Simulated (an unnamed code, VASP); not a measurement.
## ZrGe in two plane-wave programs

One calculation is typed for both programs; each brings its own data sets. How far apart do they land? The cell is generated by rule, not measured, and may not be a known phase. The cell is taken from a series of runs on this material, whose earlier steps may have relaxed, scaled, displaced or heated it; both programs get it as it stands.

Method: plane waves, with VASP 6.6.1 beside it; LDA, in the unnamed code.

The structure was built from a prototype and need not be the compound's stable phase.

## 1. The starting structure

The structure is tetragonal, space group I-42m (No. 121). Conventional cell: a = 5.999 Å, b = 5.999 Å, c = 11.997 Å, α = 90.00°, β = 90.00°, γ = 90.00°. Nearest to Zr lie 4 Ge at 2.62 to 2.71 Å. Nearest to Zr lie 4 Ge at 2.62 Å. Ge has 4 Zr at 2.62 to 2.71 Å nearest. Farther neighbours are not listed.

## 2. The unnamed code: single point, LDA, pair 1

The unnamed code runs on its default PAW (the set named soft_2) files.

A single point takes one fixed geometry, so differences don't come from the geometry; what else differs is listed under the comparison.

Input file input.yaml:

```yaml
crystal:
  lattice:
    - [0.0, 0.0, -5.9985101266]
    - [5.9985101266, 0.0, 0.0]
    - [2.9992550633, -5.9985101266, -2.9992550633]
  atoms:
    - { symbol: Zr, position: [0.712490686, 0.212490686, 0.575018628] }
    - { symbol: Zr, position: [0.287509314, 0.787509314, 0.424981372] }
    - { symbol: Zr, position: [0.5, 0.5, 0.0] }
    - { symbol: Zr, position: [0.0, 0.0, 0.0] }
    - { symbol: Ge, position: [0.669457393, 0.580542607, 0.25] }
    - { symbol: Ge, position: [0.080542607, 0.169457393, 0.25] }
    - { symbol: Ge, position: [0.330542607, 0.830542607, 0.75] }
    - { symbol: Ge, position: [0.919457393, 0.419457393, 0.75] }
kpoints:
  mp_grid: { grid: [8, 8, 8] }
hamiltonian:
  xc: lda
scf:
  occupations: { method: gaussian, width: 0.1 }
output:
  forces: true
  stress: true
  eigenvalues: true
```

Launch:

```bash
> dft run input.yaml --threads 4 --pin off --max-ram 7168MiB --backend cpu --events-out ev --progress --plain --runs-dir out
```

Numbers of over 12 decimals in the logs are rounded to 6 here.

The log of the run:

```text
Engine: dft, aarch64-unknown-linux-gnu
Pseudopotentials: kind: paw
Pseudopotential: Zr, paw, valence charge 12, recommended cutoff 420 eV (normal), Zr.paw
Pseudopotential: Ge, paw, valence charge 14, recommended cutoff 420 eV (normal), Ge.paw
Functional definition: SPW92
  exchange = slater_x
  correlation = pw_c
Crystal: 8 atoms, lattice volume = 215.839 Å³
Basis set: ecut = 420 eV, 4197 PW (Γ)
Bands: 63, of which v1, the nominal top of the filled ones, is band 52 counted from 1 (51 counted from 0)
Symmetry: 8 space group operations
Space group: I-42m (ITA 121), of the structure as read, at distance tolerance 6.0e-5 Å
k-points: 59 of 512 (time reversal used)
Non-local potential: Zr, projectors of the file, l = 0: 3, l = 1: 2, l = 2: 2, l = 3: 2
Non-local potential: Ge, projectors of the file, l = 0: 2, l = 1: 2, l = 2: 3, l = 3: 1
PAW form: soft (Blöchl's): semilocal exchange-correlation on the pseudo side does not see the compensation charge
PAW frozen core: Zr, regenerated for the run's functional, and the local potential with it (the file was generated under x = pbe(κ = 0.804, μ = 0.219515), c = pbe(β = 0.066725))
PAW frozen core: Ge, regenerated for the run's functional, and the local potential with it (the file was generated under x = pbe(κ = 0.804, μ = 0.219515), c = pbe(β = 0.066725))
PAW one-centre angular grid: Zr, 590 points (default); XC on 64 Gauss nodes
PAW one-centre angular grid: Ge, 590 points (default); XC on 64 Gauss nodes
Initial density: superposition of atomic densities (neutral atoms: chi_scale 0, normalization atom), corrected by the library's trained network
Initial wavefunctions: pseudopotential atomic-orbital guess
Functional: x = slater, c = lda
SCF iter   1: F=—  HF=-33170.426594 eV  |F-HF|=—  |Δ(HF+E_count)|=         —  Δρ=7.63e-3  dr2=1.66e-1  ethr=1.77e-3  ⟨swp⟩=5.7  Hψ=14463  notcnv=0
preconditioner: auto → Kerker (q_TF=auto, 2.416 Å⁻¹)  [metal: Δε(μ)=0.020 eV  Ē_g=4.524 eV  σ=0.100 eV  W_gap=0.11  n_scr=60 (ndim 8)  ℏωp=14.3 eV  f_vac=0.000  D(μ)=1.89/eV (n_scr^D=10)]
SCF iter   2: F=—  HF=-33170.404543 eV  |F-HF|=—  |Δ(HF+E_count)|=   2.21e-2  Δρ=4.03e-3  dr2=4.93e-2  ethr=1.59e-4  ⟨swp⟩=1.0  Hψ=4307  notcnv=0
SCF iter   3: F=—  HF=-33170.397140 eV  |F-HF|=—  |Δ(HF+E_count)|=   7.40e-3  Δρ=7.87e-4  dr2=1.79e-3  ethr=4.74e-5  ⟨swp⟩=2.0  Hψ=4452  notcnv=0
SCF iter   4: F=—  HF=-33170.396361 eV  |F-HF|=—  |Δ(HF+E_count)|=   7.79e-4  Δρ=4.18e-4  dr2=8.24e-4  ethr=1.73e-6  ⟨swp⟩=2.0  Hψ=5116  notcnv=0
SCF iter   5: F=—  HF=-33170.396217 eV  |F-HF|=—  |Δ(HF+E_count)|=   1.44e-4  Δρ=1.37e-4  dr2=1.10e-4  ethr=7.93e-7  ⟨swp⟩=2.1  Hψ=4322  notcnv=0
SCF iter   6: F=—  HF=-33170.396196 eV  |F-HF|=—  |Δ(HF+E_count)|=   2.10e-5  Δρ=3.73e-5  dr2=1.03e-5  ethr=1.06e-7  ⟨swp⟩=2.0  Hψ=4193  notcnv=0
SCF iter   7: F=—  HF=-33170.396253 eV  |F-HF|=—  |Δ(HF+E_count)|=   5.67e-5  Δρ=1.29e-5  dr2=8.11e-7  ethr=9.89e-9  ⟨swp⟩=2.0  Hψ=5343  notcnv=0
SCF iter   8: F=-33170.396253 eV  HF=-33170.396253 eV  |F-HF|=1.28e-8  |Δ(HF+E_count)|=   8.46e-8  Δρ=3.81e-6  dr2=7.01e-8  ethr=9.62e-11  ⟨swp⟩=7.5  Hψ=15372  notcnv=0
SCF 1 converged in 8 iterations: F = -33170.396253 eV  dr2 = 7.01e-8
  greatest PAW one-centre occupation: 0.998 electrons in one spin orbital (limit 2), on the Ge atom at site 5 (counted from 0), in its partial waves of l = 2
SCF converged after 8 iterations
Free energy (F): -33170.396253 eV
Harris-Foulkes:  -33170.396253 eV  (|F-HF|=1.28e-8)
Internal energy: -33170.384701 eV  (E = F + TS)
E sigma→0 (E₀):  -33170.390477 eV
Entropy (-TS):   -0.011552 eV (-1.444 meV/atom)
Fermi energy:    8.341467 eV
--- Per-component energies (eV) ---
  E_band       = -1209.127852
  E_kinetic    = 1774.042131
  E_local      = -13691.624815  (includes V_loc(G=0)·N_el)
  E_nonlocal   = 2022.353452
  E_hartree    = 5648.832010
  E_xc         = -938.064874
  E_vxc        = -1016.556812  (∫ρ·V_xc dr)
  E_paw        = -19157.662505  (= ΣΔE_a)
  E_vpaw       = -1595.016653  (= ΣTr[D̂ρ^β])
  E_aug_tail   = 0.001307  (compensation charges beyond the density's cutoff)
  E_ewald      = -8837.376315
  E_core_change = 9.114909  (= ΣΔE_core)
  E_smearing   = -0.011552  (= −TS)
  E_closure    = -0.000000  (closes the sum)
  Σ components = -33170.396253   (vs F -33170.396253, Δ=0.00e0)
--- Forces (eV/Å), atoms counted from 1 ---
  atom   1  Zr     0.00000000    -0.12817553     0.00000000
  atom   2  Zr    -0.00000000     0.12817553    -0.00000000
  atom   3  Zr     0.00000000     0.00000000     0.00000000
  atom   4  Zr    -0.00000000     0.00000000     0.00000000
  atom   5  Ge     0.18576590    -0.06171577     0.18576590
  atom   6  Ge    -0.18576590    -0.06171577    -0.18576590
  atom   7  Ge     0.18576590     0.06171577    -0.18576590
  atom   8  Ge    -0.18576590     0.06171577     0.18576590
  max |Σ_I F_I| component: 5.55e-17 eV/Å
--- Stress (GPa, compression-positive) ---
       -3.565709       0.000000       0.000000
        0.000000      -3.470315       0.000000
        0.000000       0.000000      -3.565709
  P = ⅓ Tr σ = -3.5339 GPa (-35.339 kbar)
--- Band table (eV; the first three rows and the last of 59) ---
  k-point 0: bands = [... 48 lower, 7.7222, 7.7222, 8.2539, 8.2539, 8.4870, 8.4914, 9.0341, 9.0341, ... 7 higher]
  k-point 1: bands = [... 48 lower, 7.6850, 7.6850, 8.2405, 8.2405, 8.4866, 8.6580, 9.0014, 9.0014, ... 7 higher]
  k-point 2: bands = [... 48 lower, 7.5706, 7.7179, 8.2270, 8.2270, 8.7113, 8.8221, 8.9412, 8.9412, ... 7 higher]
  k-point 58: bands = [... 48 lower, 7.2027, 7.5436, 7.7032, 7.7032, 9.3913, 9.3913, 9.4656, 9.4854, ... 7 higher]
```

Run time: 18 s. Hardware: 4 threads of Arm Neoverse V1, shared host; peak memory 0.91 GiB.

The run ends at a pressure of -3.53 GPa, with forces up to 0.27 eV/Å.

## 3. VASP: single point, LDA, pair 1

The same cell, functional (in two slightly different forms), mesh and smearing now go to VASP, with its own data sets.

Lines of VASP's logs that name or quote its potential files are left out.

Input file INCAR:

```
SYSTEM = ZrGe
PREC = Accurate
ENCUT = 500
EDIFF = 1E-06
NELM = 120
ISMEAR = 0
SIGMA = 0.1
LREAL = .FALSE.
ALGO = Normal
GGA = PW92
NBANDS = 64
LASPH = .TRUE.
LORBIT = 11
LWAVE = .FALSE.
LCHARG = .FALSE.
ISIF = 2
GGA_COMPAT = .FALSE.
KPAR = 2
```

Input file POSCAR:

```
ZrGe
1.0
    0.0000000000      0.0000000000     -5.9985101266
    5.9985101266      0.0000000000      0.0000000000
    2.9992550633     -5.9985101266     -2.9992550633
Zr Ge
4 4
Direct
    0.7124906860      0.2124906860      0.5750186280
    0.2875093140      0.7875093140      0.4249813720
    0.5000000000      0.5000000000      0.0000000000
    0.0000000000      0.0000000000      0.0000000000
    0.6694573930      0.5805426070      0.2500000000
    0.0805426070      0.1694573930      0.2500000000
    0.3305426070      0.8305426070      0.7500000000
    0.9194573930      0.4194573930      0.7500000000
```

Input file KPOINTS:

```
Automatic mesh
0
Gamma
8 8 8
0 0 0
```

PAW data sets: Zr_sv and Ge_d (LDA family, release 64).

Launch:

```bash
> mpirun -np 2 vasp_std
```

The log of the run:

```text
[banner, memory and clock lines left out]
running    2 mpi-ranks, on    1 nodes
 distrk:  each k-point on    1 cores,    2 groups
 distr:  one band on    1 cores,    1 groups

 POSCAR found type information on POSCAR ZrGe
 POSCAR found :  2 types and       8 ions
|                                                                             |
|               ----> ADVICE to this user running VASP <----                  |
|                                                                             |
|     You enforced a specific xc type in the INCAR file but a different       |
|     [... a line on the potential file left out ...]
|     I HOPE YOU KNOW WHAT YOU ARE DOING!                                     |
|                                                                             |

 LDA part: xc-table for (Slater(with rela. corr.)+PW92), standard interpolation
 POSCAR, INCAR and KPOINTS ok, starting setup
 FFT: planning ... GRIDC
 FFT: planning ... GRID_SOFT
 FFT: planning ... GRID
 WAVECAR not read
 entering main loop
       N       E                     dE             d eps       ncg     rms          rms(c)
DAV:   1     0.155374564250E+04    0.15537E+04   -0.46799E+04 10200   0.323E+03
DAV:   2     0.248483246875E+03   -0.13053E+04   -0.12521E+04  7776   0.108E+03
DAV:   3    -0.248602195643E+02   -0.27334E+03   -0.26454E+03  8608   0.266E+02
DAV:   4    -0.590314089275E+02   -0.34171E+02   -0.33657E+02 11088   0.944E+01
DAV:   5    -0.616419836354E+02   -0.26106E+01   -0.26023E+01 12208   0.210E+01    0.212E+01
DAV:   6    -0.553927144712E+02    0.62493E+01   -0.27744E+01 11656   0.789E+01    0.597E+00
DAV:   7    -0.556131966108E+02   -0.22048E+00   -0.49296E+00 10344   0.101E+01    0.329E+00
DAV:   8    -0.555803943150E+02    0.32802E-01   -0.32357E-01 11600   0.299E+00    0.232E+00
DAV:   9    -0.555799695844E+02    0.42473E-03   -0.16788E-01 10368   0.190E+00    0.882E-01
DAV:  10    -0.555679895825E+02    0.11980E-01   -0.54673E-02 10712   0.109E+00    0.184E-01
DAV:  11    -0.555677923821E+02    0.19720E-03   -0.35383E-03  9648   0.384E-01    0.840E-02
DAV:  12    -0.555677614943E+02    0.30888E-04   -0.46052E-04 11416   0.117E-01    0.259E-02
DAV:  13    -0.555677610123E+02    0.48197E-06   -0.35569E-05 10576   0.289E-02    0.944E-03
DAV:  14    -0.555677608059E+02    0.20641E-06   -0.26067E-06  6536   0.102E-02
   1 F= -.55567761E+02 E0= -.55561941E+02  d E =-.116389E-01
```

OUTCAR, selected parts (step 3):

```text
ion  position               nearest neighbor table
   1  0.712  0.212  0.575-   5 2.62   6 2.62   8 2.71   7 2.71
   2  0.288  0.788  0.425-   8 2.62   7 2.62   5 2.71   6 2.71
   3  0.500  0.500  0.000-   5 2.62   6 2.62   7 2.62   8 2.62
   4  0.000  0.000  0.000-   5 2.62   6 2.62   7 2.62   8 2.62
   5  0.669  0.581  0.250-   1 2.62   3 2.62   4 2.62   2 2.71
   6  0.081  0.169  0.250-   1 2.62   3 2.62   4 2.62   2 2.71
   7  0.331  0.831  0.750-   2 2.62   3 2.62   4 2.62   1 2.71
   8  0.919  0.419  0.750-   2 2.62   3 2.62   4 2.62   1 2.71

  LATTYP: Found a body centered tetragonal cell.
 ALAT       =     5.9985101266
 C/A-ratio  =     2.0000000000

 Subroutine GETGRP returns: Found  8 space group operations
 (whereof  4 operations were pure point group operations)

The static configuration has the point symmetry D_2 .
 The point group associated with its full space group is D_2d.

 Found     59 irreducible k-points:

   k-points           NKPTS =     59   k-points in BZ     NKDIM =     59   number of bands    NBANDS=     64

   dimension x,y,z NGX =    48 NGY =   48 NGZ =   54
   dimension x,y,z NGXF=    96 NGYF=   96 NGZF=  108

   ENCUT  =  500.0 eV  36.75 Ry    6.06 a.u.  10.94 10.94 13.39*2*pi/ulx,y,z

   NELECT =     104.0000    total number of electrons

 k-points in reciprocal lattice and weights: Automatic mesh
   0.00000000  0.00000000  0.00000000       0.002
   0.12500000  0.00000000  0.00000000       0.016
   0.25000000  0.00000000  0.00000000       0.016
   0.37500000  0.00000000  0.00000000       0.016
   0.50000000  0.00000000  0.00000000       0.008
   0.12500000  0.12500000  0.00000000       0.016
   0.25000000  0.12500000  0.00000000       0.031
   0.37500000  0.12500000 -0.00000000       0.031
   0.50000000  0.12500000  0.00000000       0.031
[...]
-0.12500000 -0.12500000  0.37500000       0.008
   0.00000000  0.00000000  0.50000000       0.002

 average (electrostatic) potential at core
       1 -79.1865       2 -79.1865       3 -78.8802       4 -78.8802       5 -74.0067
       6 -74.0067       7 -74.0067       8 -74.0067

 E-fermi :   4.7365

 k-point     1 :       0.0000    0.0000    0.0000
  band No.  band energies     occupation
    ...
     48       3.5957      2.00000
     49       4.1164      2.00000
     50       4.1164      2.00000
     51       4.6513      1.77187
     52       4.6513      1.77187
     53       4.8874      0.03284
     54       4.8891      0.03095
     55       5.4298      0.00000
     56       5.4298      0.00000
     57       5.8538      0.00000
    ...

 k-point     2 :       0.1250    0.0000    0.0000
  band No.  band energies     occupation
    ...
     48       3.6061      2.00000
     49       4.0939      2.00000
     50       4.1443      2.00000
     51       4.4334      1.99998
     52       4.5987      1.94875
     53       4.9120      0.01307
     54       5.1136      0.00000
     55       5.2740      0.00000
     56       5.4308      0.00000
     57       5.8421      0.00000
    ...

 k-point     3 :       0.2500    0.0000    0.0000
  band No.  band energies     occupation
    ...
     48       3.6257      2.00000
     49       3.8083      2.00000
     50       4.1834      2.00000
     51       4.3134      2.00000
     52       4.4247      1.99999
     53       4.9343      0.00516
     54       5.2512      0.00000
     55       5.2988      0.00000
     56       5.5907      0.00000
     57       5.7575      0.00000
    ...

  Total       -4.6977402     -4.5635817     -4.6977402      0.0000000      0.0000000      0.0000000
  in kB      -34.8714005    -33.8755394    -34.8714005      0.0000000      0.0000000      0.0000000
  external PRESSURE =     -34.5394468 kB  Pullay stress =       0.0000000 kB

  energy-cutoff  :      500.00
  volume of cell :      215.84
      direct lattice vectors                 reciprocal lattice vectors
     0.000000000  0.000000000 -5.998510127     0.000000000  0.083354031 -0.166708062
     5.998510127  0.000000000  0.000000000     0.166708062  0.083354031  0.000000000
     2.999255063 -5.998510127 -2.999255063     0.000000000 -0.166708062  0.000000000

 POSITION                                       TOTAL-FORCE (eV/Angst)
 -----------------------------------------------------------------------------------
      2.99926     -3.44926     -5.99851         0.000000     -0.139210      0.000000
      5.99851     -2.54926     -2.99926         0.000000      0.139210      0.000000
      2.99926      0.00000     -2.99926         0.000000     -0.000000      0.000000
      0.00000      0.00000      0.00000         0.000000     -0.000000      0.000000
      4.23220     -1.49963     -4.76556         0.181851     -0.064076      0.181851
      1.76631     -1.49963     -1.23295        -0.181851     -0.064076     -0.181851
      7.23146     -4.49888     -4.23220         0.181851      0.064076     -0.181851
      4.76556     -4.49888     -7.76482        -0.181851      0.064076      0.181851
 -----------------------------------------------------------------------------------
    total drift:                                0.000001      0.000002     -0.000001

  FREE ENERGIE OF THE ION-ELECTRON SYSTEM (eV)
  ---------------------------------------------------
  free  energy   TOTEN  =       -55.5677608059 eV

  energy  without entropy=      -55.5561218955  energy(sigma->0) =      -55.56194135

 total charge
# of ion       s       p       d       tot
------------------------------------------
    1        2.185   5.949   1.608   9.742
    2        2.185   5.949   1.608   9.742
    3        2.190   5.957   1.646   9.793
    4        2.190   5.957   1.646   9.793
    5        1.186   1.363   9.981  12.531
    6        1.186   1.363   9.981  12.531
    7        1.186   1.363   9.981  12.531
    8        1.186   1.363   9.981  12.531
--------------------------------------------------
tot         13.495  29.264  46.433  89.192

[... 3 further parts left out ...]
```

The run ends at a pressure of -3.45 GPa, with forces up to 0.27 eV/Å.

## 4. Side by side

Known differences besides the potentials themselves: the cutoff is 420 eV in the unnamed code and 500 eV in VASP; VASP's log shows a relativistic correction to its local exchange, the unnamed code's none. Total energies have different zeros and are not compared.

Compared:

```
      quantity  unnamed  VASP  difference
pressure (GPa)   -3.53  -3.45       -0.08
```

Forces (eV/Å; atoms numbered as in POSCAR):

```
atom         unnamed x, y, z            VASP x, y, z
 Zr1    0.000, -0.128, 0.000    0.000, -0.139, 0.000
 Zr2     0.000, 0.128, 0.000     0.000, 0.139, 0.000
 Zr3     0.000, 0.000, 0.000     0.000, 0.000, 0.000
 Zr4     0.000, 0.000, 0.000     0.000, 0.000, 0.000
 Ge5    0.186, -0.062, 0.186    0.182, -0.064, 0.182
 Ge6  -0.186, -0.062, -0.186  -0.182, -0.064, -0.182
 Ge7    0.186, 0.062, -0.186    0.182, 0.064, -0.182
 Ge8    -0.186, 0.062, 0.186    -0.182, 0.064, 0.182
```

The forces differ by 4.0 meV/Å r.m.s., which is 3.5 % of the r.m.s. force of 0.115 eV/Å (both taken over all components).

## 5. VASP: single point, LDA, pair 2

A single point takes one fixed geometry, so differences don't come from the geometry; what else differs is listed under the comparison.

INCAR is that of step 3.

Input file POSCAR:

```
ZrGe
1.0
    0.0000000000      0.0000000000     -5.9985101266
    5.9985101266      0.0000000000      0.0000000000
    2.9992550633     -5.9985101266     -2.9992550633
Zr Ge
4 4
Direct
    0.6999875813      0.1999875813      0.6000248374
    0.3000124187      0.8000124187      0.3999751626
    0.5000000000      0.5000000000      0.0000000000
    1.0000000000      1.0000000000      0.0000000000
    0.6842765241      0.5657234759      0.2500000000
    0.0657234759      0.1842765241      0.2500000000
    0.3157234759      0.8157234759      0.7500000000
    0.9342765241      0.4342765241      0.7500000000
```

KPOINTS is that of step 3.

Launch:

```bash
> mpirun -np 2 vasp_std
```

The log of the run:

```text
[banner, memory and clock lines left out]
running    2 mpi-ranks, on    1 nodes
[...]
[... a notice as in an earlier step ...]

 LDA part: xc-table for (Slater(with rela. corr.)+PW92), standard interpolation
 POSCAR, INCAR and KPOINTS ok, starting setup
[...]
entering main loop
       N       E                     dE             d eps       ncg     rms          rms(c)
DAV:   1     0.155216121561E+04    0.15522E+04   -0.46683E+04 10160   0.323E+03
DAV:   2     0.247860076338E+03   -0.13043E+04   -0.12511E+04  7784   0.107E+03
DAV:   3    -0.249664771728E+02   -0.27283E+03   -0.26433E+03  8624   0.266E+02
DAV:   4    -0.588338406347E+02   -0.33867E+02   -0.33291E+02 11048   0.941E+01
[...]
DAV:  12    -0.554660273757E+02    0.25335E-04   -0.42510E-04 11200   0.103E-01    0.184E-02
DAV:  13    -0.554660247596E+02    0.26161E-05   -0.39630E-05 10008   0.398E-02    0.949E-03
DAV:  14    -0.554660243424E+02    0.41712E-06   -0.29187E-06  6720   0.999E-03
   1 F= -.55466024E+02 E0= -.55454294E+02  d E =-.234601E-01
```

From OUTCAR (step 5):

```text
  Total       -7.8119689     -6.5815802     -7.8119689      0.0000000      0.0000000      0.0000000
  in kB      -57.9883696    -48.8551745    -57.9883696      0.0000000      0.0000000      0.0000000
  external PRESSURE =     -54.9439712 kB  Pullay stress =       0.0000000 kB

 POSITION                                       TOTAL-FORCE (eV/Angst)
 -----------------------------------------------------------------------------------
      2.99926     -3.59926     -5.99851        -0.000000     -0.141668     -0.000000
      5.99851     -2.39926     -2.99926        -0.000000      0.141668      0.000000
      2.99926      0.00000     -2.99926        -0.000000      0.000000      0.000000
      0.00000      0.00000      0.00000        -0.000000      0.000000      0.000000
      4.14331     -1.49963     -4.85445         0.207369     -0.134580      0.207369
      1.85520     -1.49963     -1.14406        -0.207369     -0.134580     -0.207369
      7.14257     -4.49888     -4.14331         0.207369      0.134580     -0.207369
      4.85445     -4.49888     -7.85371        -0.207369      0.134580      0.207369
 -----------------------------------------------------------------------------------
    total drift:                               -0.000002      0.000001      0.000002

  FREE ENERGIE OF THE ION-ELECTRON SYSTEM (eV)
  ---------------------------------------------------
  free  energy   TOTEN  =       -55.4660243424 eV

  energy  without entropy=      -55.4425642385  energy(sigma->0) =      -55.45429429

[... 2 parts as in an earlier step ...]

[... 1 further part left out ...]
[key lines of the parts left out:]
E-fermi :   4.7857
```

The run ends at a pressure of -5.49 GPa, with forces up to 0.32 eV/Å.

(Continued in part 2 of 2.)

[Lines on the potential files, build, host, timing and source positions are cut from VASP's logs without a mark.]

[Logs are printed without paths, hosts, clocks, repeated set-up lines and the standing remarks that a program may print on its own settings, such as how far it seeks lower states.]

[Hosts, paths, dates, database ids (printed as entryN), source tags and the programs' standing remarks are cut or masked in the printed files.]

[VASP runs that did not converge can be left out without a line of their own.]
